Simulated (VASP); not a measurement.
Given:

```yaml
crystal:
  lattice:
    - [0.00000, 2.98350, 2.98350]
    - [2.98350, 0.00000, 2.98350]
    - [2.98350, 2.98350, 0.00000]
  atoms:
    - { symbol: Hg, position: [0.00000, 0.00000, 0.00000] }
    - { symbol: S, position: [0.25000, 0.25000, 0.25000] }
```

Calculation: PBE GGA, VASP's PBE PAW potentials (set 64) (plane waves; VASP). Settings: 400 eV cut-off, 7×7×7 Γ-centred mesh, Fermi-Dirac smearing of 0.10 eV, potentials Hg S.

Question: Give the stress tensor in GPa (positive for a compressed cell).

Answer: 
```
1.00  0.00  0.00
0.00  1.00  0.00
0.00  0.00  1.00
```
The pressure is its mean diagonal, 1.00 GPa.

The compound is HgS in the zinc blende structure, metacinnabar; cinnabar is the stable form. The cell was not relaxed at this level. The run is one of a series of settings (ISMEAR = -1, SIGMA = 0.1 against the base run), some of them coarse on purpose.
